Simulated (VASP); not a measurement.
Computed with PBEsol GGA, VASP's PBE PAW potentials (set 64) (plane waves; VASP).

Input for VASP

**KPOINTS**
```
Automatic mesh
0
Gamma
5 5 5
```

INCAR:
```
SYSTEM = SnS
PREC = Accurate
ENCUT = 400
EDIFF = 1E-6
NELM = 100
ALGO = Normal
LREAL = .FALSE.
LASPH = .TRUE.
ISMEAR = 0
SIGMA = 0.05
GGA = PS
LMAXMIX = 4
LWAVE = .FALSE.
LCHARG = .FALSE.
IBRION = 2
ISIF = 3
NSW = 60
EDIFFG = -0.02
```

### POSCAR
```
SnS
1.0
  2.0190687866  -5.6998527595   0.0000000000
  2.0190687866   5.6998527595   0.0000000000
  0.0000000000   0.0000000000   4.0312723238
Sn S
2 2
Cart
  2.0190687866  -4.2881266204   1.0078180809
  2.0190687866   4.2881266204   3.0234542428
  2.0190687866  -1.7002048959   1.0078180809
  2.0190687866   1.7002048959   3.0234542428
```

POTCAR, in this order: Sn_d S (PBE.64 set). Program: vasp_std.

Q: Estimate the energy per atom (σ→0), volume per atom.

A: 
energy per atom (σ→0): -4.788 eV/atom
volume per atom: 23.03 Å³/atom

**OSZICAR**
```
...
   5 F= -.19153824E+02 E0= -.19153824E+02  d E =-.755154E-03
       N       E                     dE             d eps       ncg     rms          rms(c)
DAV:   1    -0.191547538237E+02   -0.93028E-03   -0.26939E-02  1616   0.175E+00    0.164E-01
DAV:   2    -0.191541954780E+02    0.55835E-03   -0.16820E-03  1704   0.507E-01    0.798E-02
DAV:   3    -0.191539871991E+02    0.20828E-03   -0.47538E-04  1800   0.280E-01    0.248E-02
DAV:   4    -0.191539796085E+02    0.75905E-05   -0.56555E-05  1864   0.565E-02    0.916E-03
DAV:   5    -0.191539792635E+02    0.34501E-06   -0.38194E-06  1368   0.180E-02
   6 F= -.19153979E+02 E0= -.19153979E+02  d E =-.155401E-03
```

The structure comes from a measured SnS entry (Cmcm) of the Crystallography Open Database, whose conditions weren't checked. This run relaxes it. Symmetry was kept, so distortions that lower it aren't found. The start is the result of an earlier pass.
